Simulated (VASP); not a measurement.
All values below come from PBEsol GGA, VASP's PBE PAW potentials (set 64) (plane waves; VASP 6.6.1).

VASP ran on this input.

### POSCAR
```
CdTe
1
    6.3504000000     0.0000000000     0.0000000000
    0.0000000000     4.4904109600     0.0000000000
    0.0000000000     0.0000000000     4.6553648320
Cd Te
2 2
Direct
  0.0000000000   0.0000000000   0.0000000000
  0.5000000000   0.5000000000   0.5000000000
  0.2500000000   0.0000000000   0.5000000000
  0.7500000000   0.5000000000   0.0000000000
```

KPOINTS:
```
Automatic mesh
0
gamma
  4 5 5
```

**INCAR**
```
SYSTEM=CdTe
PREC=Accurate; ENCUT=500; LREAL=.FALSE.
LASPH=.TRUE.
EDIFF=1E-6; NELM=100; ALGO=Normal
LMAXMIX=4
ISMEAR=0; SIGMA=0.05
GGA=PS
IBRION=2; NSW=30; ISIF=3
EDIFFG=-0.01
LWAVE=.FALSE.; LCHARG=.FALSE.
LATTICE_CONSTRAINTS=.FALSE. .FALSE. .TRUE.
```

POTCAR, in this order: Cd Te (PBE.64 set). Program: vasp_std.

Output of the run:

OSZICAR:
```
       N       E                     dE             d eps       ncg     rms          rms(c)
DAV:   1     0.223674078789E+03    0.22367E+03   -0.16224E+04  1188   0.139E+03
DAV:   2    -0.191719943261E+00   -0.22387E+03   -0.21934E+03  1326   0.325E+02
DAV:   3    -0.113017191994E+02   -0.11110E+02   -0.11085E+02  1398   0.743E+01
DAV:   4    -0.114381363837E+02   -0.13642E+00   -0.13639E+00  1522   0.734E+00
DAV:   5    -0.114396929857E+02   -0.15566E-02   -0.15566E-02  1442   0.765E-01    0.847E+00
DAV:   6    -0.109574899384E+02    0.48220E+00   -0.12412E+00  1284   0.124E+01    0.675E+00
DAV:   7    -0.109260110331E+02    0.31479E-01   -0.39119E-01  1272   0.355E+00    0.258E+00
DAV:   8    -0.109232823149E+02    0.27287E-02   -0.34526E-02  1320   0.217E+00    0.831E-01
DAV:   9    -0.109232951623E+02   -0.12847E-04   -0.32873E-03  1332   0.641E-01    0.247E-01
DAV:  10    -0.109232173882E+02    0.77774E-04   -0.60071E-04  1334   0.237E-01    0.796E-02
DAV:  11    -0.109232549603E+02   -0.37572E-04   -0.27559E-04  1272   0.145E-01    0.360E-02
DAV:  12    -0.109232493999E+02    0.55605E-05   -0.36179E-05  1422   0.642E-02    0.222E-02
DAV:  13    -0.109232513227E+02   -0.19229E-05   -0.15610E-05  1260   0.225E-02    0.331E-02
DAV:  14    -0.109232512585E+02    0.64250E-07   -0.28730E-06  1116   0.127E-02
   1 F= -.10923251E+02 E0= -.10923251E+02  d E =-.109233E+02
       N       E                     dE             d eps       ncg     rms          rms(c)
DAV:   1    -0.109300084291E+02   -0.67571E-02   -0.30530E+00  1200   0.111E+01    0.393E-01
DAV:   2    -0.109322160611E+02   -0.22076E-02   -0.25514E-02  1380   0.106E+00    0.101E-01
DAV:   3    -0.109321876121E+02    0.28449E-04   -0.30082E-04  1272   0.128E-01    0.690E-02
DAV:   4    -0.109321738297E+02    0.13782E-04   -0.53113E-05  1368   0.503E-02    0.170E-02
DAV:   5    -0.109321749905E+02   -0.11608E-05   -0.53454E-06  1242   0.173E-02    0.456E-03
DAV:   6    -0.109321750453E+02   -0.54833E-07   -0.17810E-07   654   0.295E-03
   2 F= -.10932175E+02 E0= -.10932175E+02  d E =-.892379E-02
       N       E                     dE             d eps       ncg     rms          rms(c)
DAV:   1    -0.109329987342E+02   -0.82374E-03   -0.31750E+00  1194   0.114E+01    0.401E-01
DAV:   2    -0.109352946688E+02   -0.22959E-02   -0.26568E-02  1386   0.108E+00    0.103E-01
DAV:   3    -0.109352651707E+02    0.29498E-04   -0.31278E-04  1278   0.130E-01    0.704E-02
DAV:   4    -0.109352508933E+02    0.14277E-04   -0.56133E-05  1356   0.517E-02    0.172E-02
DAV:   5    -0.109352521642E+02   -0.12709E-05   -0.55719E-06  1266   0.179E-02    0.465E-03
DAV:   6    -0.109352522366E+02   -0.72431E-07   -0.17529E-07   642   0.299E-03
   3 F= -.10935252E+02 E0= -.10935252E+02  d E =-.120010E-01
       N       E                     dE             d eps       ncg     rms          rms(c)
DAV:   1    -0.109739990524E+02   -0.38747E-01   -0.17126E+00  1218   0.110E+01    0.135E+00
DAV:   2    -0.109446040019E+02    0.29395E-01   -0.84701E-02  1332   0.365E+00    0.507E-01
DAV:   3    -0.109397700606E+02    0.48339E-02   -0.92915E-03  1320   0.778E-01    0.387E-01
DAV:   4    -0.109384536955E+02    0.13164E-02   -0.21657E-03  1272   0.362E-01    0.694E-02
DAV:   5    -0.109383995974E+02    0.54098E-04   -0.36059E-04  1320   0.201E-01    0.552E-02
DAV:   6    -0.109384008551E+02   -0.12576E-05   -0.36951E-05  1278   0.623E-02    0.291E-02
DAV:   7    -0.109384006124E+02    0.24271E-06   -0.11763E-05  1290   0.397E-02    0.784E-03
DAV:   8    -0.109384005858E+02    0.26611E-07   -0.24870E-06   776   0.188E-02
   4 F= -.10938401E+02 E0= -.10938401E+02  d E =-.314835E-02
       N       E                     dE             d eps       ncg     rms          rms(c)
DAV:   1    -0.109404503387E+02   -0.20497E-02   -0.93458E-02  1218   0.255E+00    0.311E-01
DAV:   2    -0.109388482141E+02    0.16021E-02   -0.46278E-03  1332   0.845E-01    0.116E-01
DAV:   3    -0.109385818605E+02    0.26635E-03   -0.52114E-04  1320   0.184E-01    0.880E-02
DAV:   4    -0.109385094683E+02    0.72392E-04   -0.11607E-04  1272   0.848E-02    0.154E-02
DAV:   5    -0.109385058881E+02    0.35801E-05   -0.19976E-05  1320   0.480E-02    0.128E-02
DAV:   6    -0.109385058101E+02    0.78015E-07   -0.19431E-06   660   0.149E-02
   5 F= -.10938506E+02 E0= -.10938506E+02  d E =-.325357E-02
```

### OUTCAR
```
------------------------ aborting loop because EDIFF is reached ----------------------------------------
  FORCE on cell =-STRESS in cart. coord.  units (eV):
  Direction    XX          YY          ZZ          XY          YZ          ZX
  --------------------------------------------------------------------------------------
  Total        0.9613412      1.5068876     -0.0042772      0.0000000      0.0000000      0.0000000
  in kB       11.4904382     18.0110859     -0.0511233      0.0000000      0.0000000      0.0000000
  external PRESSURE =       9.8168003 kB  Pullay stress =       0.0000000 kB
  volume of cell :      134.05
      direct lattice vectors                 reciprocal lattice vectors
     6.350400000  0.000000000  0.000000000     0.157470396  0.000000000  0.000000000
     0.000000000  4.490410960  0.000000000     0.000000000  0.222696766  0.000000000
     0.000000000  0.000000000  4.700719760     0.000000000  0.000000000  0.212733379
  FREE ENERGIE OF THE ION-ELECTRON SYSTEM (eV)
  ---------------------------------------------------
  free  energy   TOTEN  =       -10.9385058101 eV

  energy  without entropy=      -10.9385058101  energy(sigma->0) =      -10.93850581

 reached required accuracy - stopping structural energy minimisation
```
(Selected blocks of OUTCAR.)

File CONTCAR:
```
CdTe
   1.00000000000000
     6.3503999999999996    0.0000000000000000    0.0000000000000000
     0.0000000000000000    4.4904109600000002    0.0000000000000000
     0.0000000000000000    0.0000000000000000    4.7007197603077948
  Cd              Te
     2     2
Direct
     0.0049147635624556    0.0000000000000000    0.0000000000000000
     0.5049147635624557    0.5000000000000000    0.5000000000000000
     0.2450852364375444    0.0000000000000000    0.5000000000000000
     0.7450852364375443    0.5000000000000000    0.0000000000000000
```

File OUTCAR:
```
 val. band max:        2.4518713072   @ k =   0.0000   0.0000   0.0000

 cond. band min:       3.0459968580   @ k =   0.0000   0.0000   0.0000


 Fermi energy:         2.6927186479

 k-point     1 :       0.0000    0.0000    0.0000
  band No.  band energies     occupation
      1      -8.9421      2.00000
      2      -8.3870      2.00000
      3      -5.9651      2.00000
      4      -5.9548      2.00000
      5      -5.9533      2.00000
      6      -5.8040      2.00000
      7      -5.7913      2.00000
      8      -5.7782      2.00000
      9      -5.6850      2.00000
     10      -5.6827      2.00000
     11      -5.6493      2.00000
     12      -5.1581      2.00000
     13      -1.9942      2.00000
     14       0.1597      2.00000
     15       0.5552      2.00000
     16       2.2126      2.00000
     17       2.3786      2.00000
     18       2.4519      2.00000
     19       3.0460      0.00000
     20       4.4706      0.00000
     21       5.1123      0.00000
     22       6.7027      0.00000

 k-point     2 :       0.2500    0.0000    0.0000
  band No.  band energies     occupation
      1      -8.8584      2.00000
      2      -8.4634      2.00000
      3      -5.9406      2.00000
      4      -5.9320      2.00000
      5      -5.9103      2.00000
      6      -5.8177      2.00000
      7      -5.8088      2.00000
      8      -5.7941      2.00000
      9      -5.6885      2.00000
     10      -5.6798      2.00000
     11      -5.6545      2.00000
     12      -5.3674      2.00000
     13      -1.4856      2.00000
     14       0.3874      2.00000
     15       0.7715      2.00000
     16       1.0818      2.00000
     17       1.7891      2.00000
     18       2.0758      2.00000
     19       4.3745      0.00000
     20       4.6331      0.00000
     21       5.3758      0.00000
     22       6.2507      0.00000

 k-point     3 :       0.5000    0.0000    0.0000
  band No.  band energies     occupation
      1      -8.6573      2.00000
...
```

Unless said otherwise, spin-orbit coupling is left out, though it shifts the bands of the heavy elements here.

The compound is CdTe in the zinc blende structure. This cell is a film held at an in-plane strain of -2 % and -2 %. Symmetry was kept, so distortions that lower it aren't found.
